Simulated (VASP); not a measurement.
A convergence study with VASP on FeAl (CsCl type): one setting is varied, all else stays as given below, so the limit is that of these other settings. The cell's lengths are 1 % over those of the tabulated start and one atom is moved, so it is off equilibrium.

```
CELL_PARAMETERS angstrom
      2.93910     0.00000     0.00000
      0.00000     2.93910     0.00000
      0.00000     0.00000     2.93910
ATOMIC_POSITIONS crystal
  Al 0.50000 0.50000 0.50000
  Fe 0.02062 0.00000 0.00000
```

The numbers are results of PBE GGA, VASP's PBE PAW potentials (set 64) (plane waves; VASP), not measurements. The tightest run used: 1000 eV cut-off, 14×14×14 Γ-centred mesh, first-order Methfessel-Paxton smearing of 0.10 eV, potentials Al Fe.

The reference is ENCUT = 1000, which took about 70 core-seconds. The timings are rough (shared machines, no repeats); factors under 2 mean little.

### Question
Of the settings ENCUT = 150; ENCUT = 200; ENCUT = 250; ENCUT = 300; ENCUT = 350; ENCUT = 400; ENCUT = 450; ENCUT = 500; ENCUT = 550; ENCUT = 600; ENCUT = 650; ENCUT = 700; ENCUT = 750; ENCUT = 800; ENCUT = 850; ENCUT = 1000, which is the lowest that keeps the difference from the reference in E (eV/atom) within 0.002 from there on, and what does it cost?

### Answer
ENCUT = 300; its cost over the reference is about 1/4.
```csv
setting,difference in E (eV/atom),cost over the reference
ENCUT = 150,2.6775,about 1/10
ENCUT = 200,0.1951,about 1/8
ENCUT = 250,0.0123,about 1/6
ENCUT = 300,0.0008,about 1/4
ENCUT = 350,0.0010,about 1/4
ENCUT = 400,0.0001,about 1/3
ENCUT = 450,0.0001,about 1/3
ENCUT = 500,0.0001,about 1/2
ENCUT = 550,0.0000,about 1/2
ENCUT = 600,0.0001,within a factor of 2
ENCUT = 650,0.0001,within a factor of 2
ENCUT = 700,0.0000,within a factor of 2
ENCUT = 750,0.0000,within a factor of 2
ENCUT = 800,0.0000,within a factor of 2
ENCUT = 850,0.0000,within a factor of 2
ENCUT = 1000,0.0000,reference
```

Left out are rungs that failed or repeat a setting and relaxations that didn't move; long series are thinned to 24 rows.

The compound is FeAl in the CsCl type structure. The cell was not relaxed at this level, it is distorted from the ideal structure. The run is not spin-polarised, so no magnetic state was tried. The electron count is odd and the run is not spin-polarised, which forces a metal.
